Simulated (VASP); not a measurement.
# AsRu (F-43m) in VASP: further runs

AsRu is run at these levels: r2SCAN, PBE; tasks: single point.

All numbers are computed with VASP 6.6.1; they aren't measurements. Logs are shortened: lines on timing, memory, paths and dates and some standing lists are left out, and cuts for length are marked.

## Step 1: The cell of the first run

The structure is cubic, space group F-43m (No. 216). The conventional cell has a = 5.430 Å, b = 5.430 Å, c = 5.430 Å, α = 90.00°, β = 90.00°, γ = 90.00°. Within 3.1 Å of Ru (site symmetry -43m) lie 4 As at 2.35 Å. As (site symmetry -43m) has 4 Ru at 2.35 Å within 3.1 Å.

## Step 2: Single point, r2SCAN (20.01 Å³/atom)

POSCAR

```
AsRu
1.0
    0.0000000000      2.7149477228      2.7149477228
    2.7149477228      0.0000000000      2.7149477228
    2.7149477228      2.7149477228      0.0000000000
Ru As
1 1
Direct
    0.0000000000      0.0000000000      0.0000000000
    0.2500000000      0.2500000000      0.2500000000
```

INCAR.step1

```
PREC = Accurate
ENCUT = 550
ISMEAR = 0
SIGMA = 0.05
LREAL = F
LASPH = T
NELM = 120
NBANDS = 16
GGA = PE
ALGO = Normal
EDIFF = 1E-5
LWAVE = T
LCHARG = F
GGA_COMPAT = F
```

INCAR.step2

```
PREC = Accurate
ENCUT = 550
EDIFF = 1E-6
ISMEAR = 0
SIGMA = 0.05
LREAL = F
LASPH = T
NELM = 120
ALGO = Normal
ISIF = 2
LWAVE = F
LCHARG = T
METAGGA = R2SCAN
LMIXTAU = T
LELF = T
LVHAR = T
NBANDS = 16
ISTART = 1
GGA_COMPAT = F
```

KPOINTS

```
Automatic mesh
0
Gamma
  10 10 10
```

Potentials or basis: VASP PAW PBE potentials, release 64 (Ru_pv, As).

Launch:

```sh
$ cat potpaw_PBE.64/Ru_pv/POTCAR potpaw_PBE.64/As/POTCAR > POTCAR
$ cp INCAR.step1 INCAR
$ mpirun -np 1 vasp_std > vasp.out
$ cp INCAR.step2 INCAR
$ mpirun -np 1 vasp_std > vasp.out
```

OUTCAR:

```text
PREC = Accurate
   ENCUT = 550
   EDIFF = 1E-6
   ISMEAR = 0
   LREAL = F
   LASPH = T
   NELM = 120
   ISIF = 2
   METAGGA = R2SCAN
   ISTART = 1

 ion  position               nearest neighbor table
   1  0.000  0.000  0.000-   2 2.35   2 2.35   2 2.35   2 2.35
   2  0.250  0.250  0.250-   1 2.35   1 2.35   1 2.35   1 2.35

  LATTYP: Found a face centered cubic cell.
 ALAT       =     5.4298954456

  Lattice vectors:

 A1 = (   0.0000000000,   2.7149477228,   2.7149477228)
 A2 = (   2.7149477228,   0.0000000000,   2.7149477228)
 A3 = (   2.7149477228,   2.7149477228,   0.0000000000)

Analysis of symmetry for initial positions (statically):
=====================================================================
 Subroutine PRICEL returns:
 Original cell was already a primitive cell.

 Routine SETGRP: Setting up the symmetry group for a
 face centered cubic supercell.

 Subroutine GETGRP returns: Found 24 space group operations
 (whereof 24 operations were pure point group operations)
 out of a pool of 48 trial point group operations.

The static configuration has the point symmetry T_d .

Analysis of symmetry for dynamics (positions and initial velocities):
=====================================================================
 Subroutine PRICEL returns:
 Original cell was already a primitive cell.

 Routine SETGRP: Setting up the symmetry group for a
 face centered cubic supercell.

 Subroutine GETGRP returns: Found 24 space group operations
 (whereof 24 operations were pure point group operations)
 out of a pool of 48 trial point group operations.

The dynamic configuration has the point symmetry T_d .

 Subroutine INISYM returns: Found 24 space group operations
 (whereof 24 operations are pure point group operations),
 and found     1 'primitive' translations

----------------------------------------------------------------------------------------

                                     Primitive cell

  volume of cell :      40.0234

  direct lattice vectors                    reciprocal lattice vectors
     0.000000000  2.714947723  2.714947723    -0.184165609  0.184165609  0.184165609
     2.714947723  0.000000000  2.714947723     0.184165609 -0.184165609  0.184165609
     2.714947723  2.714947723  0.000000000     0.184165609  0.184165609 -0.184165609

  length of vectors
     3.839515891  3.839515891  3.839515891     0.318984191  0.318984191  0.318984191

  position of ions in fractional coordinates (direct lattice)
     0.000000000  0.000000000  0.000000000
     0.250000000  0.250000000  0.250000000

  ion indices of the primitive-cell ions
   primitive index   ion index
                 1           1
                 2           2

----------------------------------------------------------------------------------------

 KPOINTS: Automatic mesh

Automatic generation of k-mesh.
 Grid dimensions read from file:
 generate k-points for:   10   10   10

 Generating k-lattice:

  Cartesian coordinates                     Fractional coordinates (reciprocal lattice)
    -0.018416561  0.018416561  0.018416561     0.100000000  0.000000000  0.000000000
     0.018416561 -0.018416561  0.018416561     0.000000000  0.100000000  0.000000000
     0.018416561  0.018416561 -0.018416561     0.000000000  0.000000000  0.100000000

  Length of vectors
     0.031898419  0.031898419  0.031898419

  Shift w.r.t. Gamma in fractional coordinates (k-lattice)
     0.000000000  0.000000000  0.000000000

 Subroutine IBZKPT returns following result:
 ===========================================

 Found     47 irreducible k-points:

 Following reciprocal coordinates:
            Coordinates               Weight
  0.000000  0.000000  0.000000      1.000000
  0.100000  0.000000  0.000000      8.000000
  0.200000  0.000000  0.000000      8.000000
  0.300000  0.000000  0.000000      8.000000
  0.400000  0.000000  0.000000      8.000000
  0.500000  0.000000  0.000000      4.000000
[... 16 lines left out ...]
  0.300000  0.300000  0.000000      6.000000
  0.400000  0.300000  0.000000     24.000000
 [... further k-points ...]
   k-points           NKPTS =     47   k-points in BZ     NKDIM =     47   number of bands    NBANDS=     16
   number of dos      NEDOS =    301   number of ions     NIONS =      2
   total plane-waves  NPLWV =  27000
   dimension x,y,z NGX =    30 NGY =   30 NGZ =   30
   dimension x,y,z NGXF=    60 NGYF=   60 NGZF=   60
   ions per type =               1   1
   NGX,Y,Z   is equivalent  to a cutoff of  12.99, 12.99, 12.99 a.u.
   NGXF,Y,Z  is equivalent  to a cutoff of  25.98, 25.98, 25.98 a.u.
 SYSTEM =  unknown system
   PREC   = accura    normal or accurate (medium, high low for compatibility)
   ISTART =      1    job   : 0-new  1-cont  2-samecut
   ICHARG =      0    charge: 1-file 2-atom 10-const
   ISPIN  =      1    spin polarized calculation?
   LNONCOLLINEAR =      F non collinear calculations
   LSORBIT =      F    spin-orbit coupling
   LASPH  =      T    aspherical Exc in radial PAW
   ENCUT  =  550.0 eV  40.42 Ry    6.36 a.u.   7.34  7.34  7.34*2*pi/ulx,y,z
   NELM   =    120;   NELMIN=  2; NELMDL=  0     # of ELM steps
   EDIFF  = 0.1E-05   stopping-criterion for ELM
   LREAL  =      F    real-space projection
   EDIFFG = 0.1E-04   stopping-criterion for IOM
   NSW    =      0    number of steps for IOM
   IBRION =     -1    ionic relax: 0-MD 1-quasi-New 2-CG
   NFREE  =      0    steps in history (QN), initial steepest desc. (CG)
   ISIF   =      2    stress and relaxation
   ISYM   =      2    0-nonsym 1-usesym 2-fastsym
   POTIM  = 0.5000    time-step for ionic-motion
   TEBEG  =    0.0;   TEEND  =   0.0 temperature during run
   PSTRESS=    0.0 pullay stress
   NELECT =      19.0000    total number of electrons
   NUPDOWN=      -1.0000    fix difference up-down
   EMIN   =  10.00;   EMAX   =-10.00  energy-range for DOS
   EFERMI =   0.00;   METHOD = LEGACY
   ISMEAR =     0;   SIGMA  =   0.05  broadening in eV -4-tet -1-fermi 0-gaus
   EFERMI_NEDOS =   21; number of points for ismear=-14 and -15
   IALGO  =     38    algorithm
   IMIX   =      4    mixing-type and parameters
     AMIX     =   0.40;   BMIX     =  1.00
     AMIX_MAG =   1.60;   BMIX_MAG =  1.00
  volume/ion in A,a.u.               =      20.01       135.05
  Fermi-wavevector in a.u.,A,eV,Ry     =   1.277089  2.413349 22.190514  1.630957
  Thomas-Fermi vector in A             =   2.409708
   LORBIT       =      0    0 simple, 1 ext, 2 COOP (PROOUT), +10 PAW based schemes
   METAGGA = R2SCAN    functional components
   LHFCALC =     F    Hartree Fock is set to
   AEXX    =    0.0000 exact exchange contribution
   IVDW    =     0    specifies the selected vdW correction
   LEPSILON=     F    determine dielectric tensor
   LRPA    =     F    only Hartree local field effects (RPA)
 non-spin polarized calculation
 Gauss-broadening in eV      SIGMA  =   0.05
  energy-cutoff  :      550.00
  volume of cell :       40.02
 maximum number of plane-waves:      1211
 NGX is ok and might be reduce to    30
   NGX = 15   NGY = 15   NGZ = 15

 number of electron      19.0000003 magnetization

 Free energy of the ion-electron system (eV)
  ---------------------------------------------------
  ext. energy  EPLUGINS =         0.00000000
  ---------------------------------------------------
  free energy    TOTEN  =       -40.03448106 eV

  energy without entropy =      -40.03342842  energy(sigma->0) =      -40.03395474

 E-fermi :   5.9934     XC(G=0): -11.3612

 val. band max:        5.9555836709   @ k =   0.4000   0.0000   0.0000
 cond. band min:       6.0678517527   @ k =   0.5000   0.4000   0.1000
 fundamental gap:      0.1122680818
 Fermi energy:         5.9933682033

 k-point     1 :       0.0000    0.0000    0.0000
  band No.  band energies     occupation
      1     -37.5613      2.00000
      2     -37.5613      2.00000
      3     -37.5613      2.00000
      4      -6.7549      2.00000
      5       1.6952      2.00000
      6       1.6952      2.00000
[... 8 lines left out ...]
     15      15.0540      0.00000
     16      15.0540      0.00000

 k-point     2 :       0.1000    0.0000    0.0000
  band No.  band energies     occupation
      1     -37.5648      2.00000
      2     -37.5619      2.00000
      3     -37.5619      2.00000
      4      -6.6528      2.00000
      5       1.6010      2.00000
      6       1.7486      2.00000
[... 8 lines left out ...]
     15      15.2704      0.00000
     16      15.2704      0.00000

 k-point     3 :       0.2000    0.0000    0.0000
  band No.  band energies     occupation
      1     -37.5740      2.00000
      2     -37.5634      2.00000
      3     -37.5634      2.00000
      4      -6.3746      2.00000
      5       1.4000      2.00000
      6       1.8786      2.00000
[... 8 lines left out ...]
     15      15.7294      0.00000
     16      15.7294      0.00000

 k-point     4 :       0.3000    0.0000    0.0000
  band No.  band energies     occupation
      1     -37.5852      2.00000
      2     -37.5652      2.00000
      3     -37.5652      2.00000
      4      -6.0063      2.00000
      5       1.2503      2.00000
      6       2.0100      2.00000
[... 8 lines left out ...]
     15      16.0610      0.00000
     16      16.0610      0.00000
[... 324 lines left out ...]
 k-point    22 :      -0.2000    0.2000    0.0000
  band No.  band energies     occupation
      1     -37.5843      2.00000
      2     -37.5714      2.00000
      3     -37.5652      2.00000
      4      -5.8800      2.00000
      5       1.3002      2.00000
      6       1.9571      2.00000
[... 8 lines left out ...]
     15      16.0663      0.00000
     16      16.2509      0.00000

 k-point    23 :       0.3000    0.3000    0.0000
  band No.  band energies     occupation
      1     -37.5852      2.00000
      2     -37.5705      2.00000
      3     -37.5705      2.00000
      4      -5.7510      2.00000
      5       0.8151      2.00000
      6       2.4939      2.00000
[... 8 lines left out ...]
     15      16.0711      0.00000
     16      18.2937      0.00000

 k-point    24 :       0.4000    0.3000    0.0000
  band No.  band energies     occupation
      1     -37.5906      2.00000
      2     -37.5731      2.00000
      3     -37.5721      2.00000
      4      -5.4960      2.00000
      5       0.7560      2.00000
      6       2.6534      2.00000
[... 8 lines left out ...]
     15      16.0711      0.00000
     16      18.0752      0.00000

 [... further k-points ...]
[... 5 lines left out ...]
  --------------------------------------------------------------------------------------
  -------------------------------------------------------------------------------------
  Total        0.0228435      0.0228435      0.0228435     -0.0000000     -0.0000000      0.0000000
  in kB        0.9144461      0.9144461      0.9144461     -0.0000000     -0.0000000      0.0000000
  external PRESSURE =       0.9144461 kB  Pullay stress =       0.0000000 kB

 VOLUME and BASIS-vectors are now :
 -----------------------------------------------------------------------------
  energy-cutoff  :      550.00
  volume of cell :       40.02
      direct lattice vectors                 reciprocal lattice vectors
     0.000000000  2.714947723  2.714947723    -0.184165609  0.184165609  0.184165609
     2.714947723  0.000000000  2.714947723     0.184165609 -0.184165609  0.184165609
     2.714947723  2.714947723  0.000000000     0.184165609  0.184165609 -0.184165609

 POSITION                                       TOTAL-FORCE (eV/Angst)
 -----------------------------------------------------------------------------------
      0.00000      0.00000      0.00000        -0.000000     -0.000000     -0.000000
      1.35747      1.35747      1.35747         0.000000      0.000000      0.000000
 -----------------------------------------------------------------------------------
    total drift:                                0.000000      0.000000      0.000000

  FREE ENERGIE OF THE ION-ELECTRON SYSTEM (eV)
  ---------------------------------------------------
  free  energy   TOTEN  =       -40.0344810589 eV

  energy  without entropy=      -40.0334284160  energy(sigma->0) =      -40.03395474
```

Run time: 3.6 min. Hardware: 1 thread of Intel Xeon 8481C, shared host; peak memory 0.19 GiB.

Results:

| Quantity | Value |
| --- | --- |
| Free energy | -40.0345 eV |
| Pressure | 0.1 GPa |
| Band gap on the k mesh | zero (an odd number of electrons rules out a gap without spin polarisation) |

Levels at points of the mesh, in eV from the Fermi level:
| k point | band 5 | band 6 | band 7 | band 8 | band 9 | band 10 | band 11 | band 12 | band 13 | band 14 |
| --- | --- | --- | --- | --- | --- | --- | --- | --- | --- | --- |
| (0.00, 0.00, 0.00) | -4.30 | -4.30 | -4.30 | -1.47 | -1.47 | 4.54 | 5.83 | 5.83 | 5.83 | 9.06 |
| (0.50, 0.00, 0.00) | -4.72 | -3.89 | -3.89 | -1.17 | -1.17 | -0.56 | 3.37 | 3.37 | 6.10 | 10.08 |
| (0.50, 0.50, 0.00) | -5.48 | -2.72 | -2.72 | -1.67 | -0.90 | -0.11 | 0.59 | 0.59 | 6.99 | 7.94 |

Caveat: the PAW data sets were made with another functional, which shifts forces and pressure a little; an odd number of electrons without spin polarisation forces a metal; a magnetic or distorted state may lie lower.

## Step 3: Single point, PBE

This run uses another cell than the first one, of 15.43 Å³/atom.

INCAR

```
SYSTEM = AsRu
PREC = Accurate
ENCUT = 500
EDIFF = 1E-6
ISMEAR = 0
SIGMA = 0.05
LREAL = .FALSE.
LASPH = .TRUE.
NELM = 120
ALGO = Normal
ISIF = 2
LWAVE = .FALSE.
LCHARG = .FALSE.
GGA = PE
NBANDS = 16
GGA_COMPAT = .FALSE.
```

KPOINTS

```
regular mesh
0
G
  8 8 8
  0 0 0
```

POSCAR

```
AsRu
1.0
    0.0000000000      2.4898253131      2.4898253131
    2.4898253131      0.0000000000      2.4898253131
    2.4898253131      2.4898253131      0.0000000000
Ru As
1 1
Direct
    0.0000000000      0.0000000000      0.0000000000
    0.2500000000      0.2500000000      0.2500000000
```

Potentials or basis: VASP PAW PBE potentials, release 64 (Ru_pv, As).

Launch:

```sh
$ cat potpaw_PBE.64/Ru_pv/POTCAR potpaw_PBE.64/As/POTCAR > POTCAR
$ mpirun -np 1 vasp_std > vasp.out
```

OUTCAR:

```text
SYSTEM = AsRu
   PREC = Accurate
   ENCUT = 500
   EDIFF = 1E-6
   ISMEAR = 0
   LREAL = .FALSE.
   LASPH = .TRUE.
   NELM = 120
   ISIF = 2
   GGA = PE

 ion  position               nearest neighbor table
   1  0.000  0.000  0.000-   2 2.16   2 2.16   2 2.16   2 2.16
   2  0.250  0.250  0.250-   1 2.16   1 2.16   1 2.16   1 2.16

  LATTYP: Found a face centered cubic cell.
 ALAT       =     4.9796506262

  Lattice vectors:

 A1 = (   0.0000000000,   2.4898253131,   2.4898253131)
 A2 = (   2.4898253131,   0.0000000000,   2.4898253131)
 A3 = (   2.4898253131,   2.4898253131,   0.0000000000)

Analysis of symmetry for initial positions (statically):
=====================================================================
 Subroutine PRICEL returns:
 Original cell was already a primitive cell.

 Routine SETGRP: Setting up the symmetry group for a
 face centered cubic supercell.

 Subroutine GETGRP returns: Found 24 space group operations
 (whereof 24 operations were pure point group operations)
 out of a pool of 48 trial point group operations.

[... 157 lines left out ...]
  ext. energy  EPLUGINS =         0.00000000
  ---------------------------------------------------
  free energy    TOTEN  =       -11.93008160 eV

  energy without entropy =      -11.92674867  energy(sigma->0) =      -11.92841514

 E-fermi :   9.6138     XC(G=0): -12.0602

 val. band max:        9.6080448437   @ k =   0.5000   0.2500   0.1250
 cond. band min:       9.6569326988   @ k =  -0.2500   0.3750   0.1250
 fundamental gap:      0.0488878551
 Fermi energy:         9.6137511875

 k-point     1 :       0.0000    0.0000    0.0000
  band No.  band energies     occupation
      1     -33.0581      2.00000
      2     -33.0581      2.00000
      3     -33.0581      2.00000
      4      -4.3449      2.00000
      5       4.0563      2.00000
      6       4.0563      2.00000
[... 433 lines left out ...]
      3     -33.0858      2.00000
      4      -2.3071      2.00000
      5       3.7497      2.00000
      6       4.4164      2.00000
[... 8 lines left out ...]
     15      21.3591      0.00000
     16      21.5824      0.00000

 [... further k-points ...]
[... 5 lines left out ...]
  --------------------------------------------------------------------------------------
  -------------------------------------------------------------------------------------
  Total       13.2741214     13.2741214     13.2741214     -0.0000000      0.0000000      0.0000000
  in kB      688.9373639    688.9373639    688.9373639     -0.0000000      0.0000000      0.0000000
  external PRESSURE =     688.9373639 kB  Pullay stress =       0.0000000 kB

 VOLUME and BASIS-vectors are now :
 -----------------------------------------------------------------------------
  energy-cutoff  :      500.00
  volume of cell :       30.87
      direct lattice vectors                 reciprocal lattice vectors
     0.000000000  2.489825313  2.489825313    -0.200817301  0.200817301  0.200817301
     2.489825313  0.000000000  2.489825313     0.200817301 -0.200817301  0.200817301
     2.489825313  2.489825313  0.000000000     0.200817301  0.200817301 -0.200817301

 POSITION                                       TOTAL-FORCE (eV/Angst)
 -----------------------------------------------------------------------------------
      0.00000      0.00000      0.00000         0.000000     -0.000000      0.000000
      1.24491      1.24491      1.24491        -0.000000      0.000000     -0.000000
 -----------------------------------------------------------------------------------
    total drift:                               -0.000001     -0.000001     -0.000001

  FREE ENERGIE OF THE ION-ELECTRON SYSTEM (eV)
  ---------------------------------------------------
  free  energy   TOTEN  =       -11.9300815978 eV

  energy  without entropy=      -11.9267486723  energy(sigma->0) =      -11.92841514
```

Wall time 12 s (1 thread of Intel Xeon 8481C, shared host); peak memory 0.16 GiB.

What came out:

```yaml
Free_energy: -11.9301 eV
Pressure: 68.9 GPa
Band_gap_on_the_k_mesh: zero (an odd number of electrons rules out a gap without spin polarisation)
```

Levels at points of the mesh, in eV from the Fermi level:
```csv
k point,band 6,band 7,band 8,band 9,band 10,band 11,band 12,band 13
"(0.00, 0.00, 0.00)",-5.56,-5.56,-2.17,-2.17,4.90,7.00,7.00,7.00
"(0.50, 0.00, 0.00)",-5.04,-5.04,-1.73,-1.73,-0.85,3.98,3.98,6.00
"(0.50, 0.50, 0.00)",-3.21,-3.21,-2.94,-1.38,0.07,0.30,0.30,8.41
```

Caveat: the cell stands under pressure; an odd number of electrons without spin polarisation forces a metal; a magnetic or distorted state may lie lower.

The gap in the log of VASP goes by the Fermi energy; the results here count the filled bands.